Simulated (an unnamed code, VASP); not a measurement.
# Cross-check of Hf3N2Cl2 between VASP and the unnamed code, part 2 of 2

Wanted: the spread between two codes on one cell, functional and k mesh. Of the first pair: The structure shown is the start of the unnamed-code relaxation below; VASP solves that cell, so the two are compared at the walk's first step.

VASP 6.6.1 and the unnamed code.

So far: Starting point; the unnamed code: relaxation, PBEsol; VASP: single point, PBEsol, start cell, pair 1.

**4. Comparison**

Known differences besides the potentials themselves: the data sets hold 102 valence electrons in the unnamed code (on its default PAW (the set named soft_2) files) and 54 in VASP; the cutoff is 420 eV in the unnamed code and 520 eV in VASP; the unnamed code makes its cores anew for this functional, VASP keeps those of its PBE data sets. Total energies have different zeros and are not compared.

Forces (eV/Å; atoms numbered as in POSCAR):

| atom | unnamed code x, y, z | VASP x, y, z |
| --- | --- | --- |
| Cl1 | 0.000, 0.000, 0.805 | 0.000, 0.000, 0.751 |
| Cl2 | 0.000, 0.000, -0.805 | 0.000, 0.000, -0.751 |
| Hf3 | 0.000, 0.000, -0.285 | 0.000, 0.000, -0.348 |
| Hf4 | 0.000, 0.000, 0.000 | 0.000, 0.000, 0.000 |
| Hf5 | 0.000, 0.000, 0.285 | 0.000, 0.000, 0.348 |
| N6 | 0.000, 0.000, 0.727 | 0.000, 0.000, 0.713 |
| N7 | 0.000, 0.000, -0.727 | 0.000, 0.000, -0.713 |

The forces differ by 26 meV/Å r.m.s., which is 7.7 % of the r.m.s. force of 0.337 eV/Å (both taken over all components). Where the cell holds vacuum, a pressure given here is an average over it and none of the material.

**5. What the set-up changes**

Further runs change the set-up of one program: the unnamed code's method, potentials or start, or VASP's data sets, cutoff or form of LDA. The table gives that difference for each run.

| run | r.m.s. force difference (meV/Å) |
| --- | --- |
| as above | 26 |
| VASP with the data sets Cl, Hf_sv and N | 16 |

**6. The unnamed code: relaxation, PBEsol**

This run makes the geometry at which the two programs are then compared.

The structure compared here is the end of the unnamed-code relaxation.

This is the run of step 2 again, met here at its other cell.

**7. VASP: single point, PBEsol, cell relaxed in part, pair 2**

The same cell, functional, mesh and smearing now go to VASP, with its own data sets.

The input, INCAR:

```
SYSTEM = Hf3N2Cl2
PREC = Accurate
ENCUT = 600
EDIFF = 1E-06
NELM = 120
ISMEAR = -1
SIGMA = 0.05
LREAL = .FALSE.
ALGO = Normal
GGA = PS
NBANDS = 34
LASPH = .TRUE.
LORBIT = 11
LWAVE = .FALSE.
LCHARG = .FALSE.
ISIF = 2
GGA_COMPAT = .FALSE.
KPAR = 2
```

The input, POSCAR:

```
Hf3N2Cl2
1.0
    3.2442595328      0.0000000000      0.0000000000
   -1.6221297664      2.8096111719      0.0000000000
    0.0000000000      0.0000000000     23.2000000000
Cl Hf N
2 3 2
Direct
    0.6666666667      0.3333333333      0.6840590573
    0.6666666667      0.3333333333      0.3159409427
    0.3333333333      0.6666666667      0.6070701255
    0.6666666667      0.3333333333      0.5000000000
    0.0000000000      0.0000000000      0.3929298745
    0.0000000000      0.0000000000      0.5553414100
    0.3333333333      0.6666666667      0.4446585900
```

The input, KPOINTS:

```
Automatic mesh
0
Gamma
12 12 1
0 0 0
```

PAW data sets: Cl, Hf_pv and N (PBE family, release 64).

The run is started by

```sh
$ mpirun -np 2 vasp_std
```

Numbers of over 12 decimals in the logs are rounded to 6 here.

Output:

```text
[banner, memory and clock lines left out]
running    2 mpi-ranks, on    1 nodes
[...]
[... a notice as in an earlier step ...]

 LDA part: xc-table for (Slater+PW92), standard interpolation
 POSCAR, INCAR and KPOINTS ok, starting setup
[...]
entering main loop
       N       E                     dE             d eps       ncg     rms          rms(c)
DAV:   1     0.396834988993E+03    0.39683E+03   -0.30452E+04  1468   0.156E+03
DAV:   2    -0.340196179474E+02   -0.43085E+03   -0.42205E+03  1636   0.365E+02
DAV:   3    -0.712631997879E+02   -0.37244E+02   -0.36865E+02  1638   0.907E+01
DAV:   4    -0.724400123774E+02   -0.11768E+01   -0.11707E+01  1688   0.173E+01
[...]
DAV:  22    -0.649502593123E+02   -0.31864E-05   -0.29985E-07  1074   0.117E-03    0.130E-03
DAV:  23    -0.649502624390E+02   -0.31267E-05   -0.68497E-08  1042   0.974E-04    0.377E-04
DAV:  24    -0.649502632994E+02   -0.86044E-06   -0.39628E-08  1002   0.467E-04
   1 F= -.64950263E+02 E0= -.64942096E+02  d E =-.163344E-01
```

Parts of OUTCAR (step 7):

```text
  Total       -0.8408790     -0.8408790     -0.9132466      0.0000000      0.0000000      0.0000000
  in kB       -6.3708045     -6.3708045     -6.9190876      0.0000000      0.0000000      0.0000000
  external PRESSURE =      -6.5535655 kB  Pullay stress =       0.0000000 kB

 POSITION                                       TOTAL-FORCE (eV/Angst)
 -----------------------------------------------------------------------------------
      1.62213      0.93654     15.87017        -0.000000      0.000000     -0.058100
      1.62213      0.93654      7.32983        -0.000000     -0.000000      0.058100
     -0.00000      1.87307     14.08403         0.000000     -0.000000     -0.064575
      1.62213      0.93654     11.60000         0.000000     -0.000000      0.000000
      0.00000      0.00000      9.11597        -0.000000      0.000000      0.064575
      0.00000      0.00000     12.88392        -0.000000      0.000000     -0.007319
     -0.00000      1.87307     10.31608         0.000000     -0.000000      0.007319
 -----------------------------------------------------------------------------------
    total drift:                               -0.000000      0.000000     -0.000026

  FREE ENERGIE OF THE ION-ELECTRON SYSTEM (eV)
  ---------------------------------------------------
  free  energy   TOTEN  =       -64.9502632994 eV

  energy  without entropy=      -64.9339289080  energy(sigma->0) =      -64.94209610

[... 1 part as in an earlier step ...]

[... 2 further parts left out ...]
[key lines of the parts left out:]
E-fermi :   1.9899
```

**8. Side by side**

What differs besides the data sets and the points named for the pairs above, as far as they apply: the data sets hold 102 valence electrons in the unnamed code (on its default PAW (the set named soft_2) files) and 54 in VASP; the cutoff is 420 eV in the unnamed code and 600 eV in VASP; the unnamed code's pressure holds a Pulay correction, VASP's none. Total energies have different zeros and are not compared.

Both answers:

| quantity | unnamed code | VASP | difference |
| --- | --- | --- | --- |
| pressure (GPa) | 0.00 | -0.66 | +0.65 |

Forces (eV/Å; atoms numbered as in POSCAR):

| atom | unnamed code x, y, z | VASP x, y, z |
| --- | --- | --- |
| Cl1 | 0.000, 0.000, -0.001 | 0.000, 0.000, -0.058 |
| Cl2 | 0.000, 0.000, 0.001 | 0.000, 0.000, 0.058 |
| Hf3 | 0.000, 0.000, -0.001 | 0.000, 0.000, -0.065 |
| Hf4 | 0.000, 0.000, 0.000 | 0.000, 0.000, 0.000 |
| Hf5 | 0.000, 0.000, 0.001 | 0.000, 0.000, 0.065 |
| N6 | 0.000, 0.000, 0.000 | 0.000, 0.000, -0.007 |
| N7 | 0.000, 0.000, 0.000 | 0.000, 0.000, 0.007 |

The forces differ by 27 meV/Å r.m.s., where the r.m.s. force is 0.000 eV/Å in the unnamed code and 0.027 eV/Å in VASP: the atoms lie near their places of rest in the unnamed code, so a percentage would say little (all taken over all components). Where the cell holds vacuum, a pressure given here is an average over it and none of the material.

**9. Results**

| Quantity | Value |
| --- | --- |
| r.m.s. force difference (single point, PBEsol, start cell, pair 1) | 7.7 % of the r.m.s. force |
| r.m.s. force difference (single point, PBEsol, cell relaxed in part, pair 2) | 27 meV/Å |
| difference in pressure (single point, PBEsol, cell relaxed in part, pair 2) | 0.65 GPa |

What this shows: The r.m.s. force difference is 7.7 % of the r.m.s. force (single point, PBEsol, start cell, pair 1), beyond the 3 % picked in this series as the mark of a large difference. The data sets hold unlike numbers of valence electrons (102 in the unnamed code and 54 in VASP), so part of the differences may come from the potentials. Single point, PBEsol, start cell, pair 1, VASP with the data sets Cl, Hf_sv and N: r.m.s. force difference goes from 26 to 16 meV/Å. What causes the difference of the single point, PBEsol, cell relaxed in part, pair 2 pair stays open here. How closely two codes agree says nothing of how well the functional describes the real material.

[Lines on the potential files, build, host, timing and source positions are cut from VASP's logs without a mark.]

[Logs are printed without paths, hosts, clocks, repeated set-up lines and the standing remarks that a program may print on its own settings, such as how far it seeks lower states.]

[Hosts, paths, dates, database ids (printed as entryN), source tags and the programs' standing remarks are cut or masked in the printed files.]

[VASP runs that did not converge can be left out without a line of their own.]
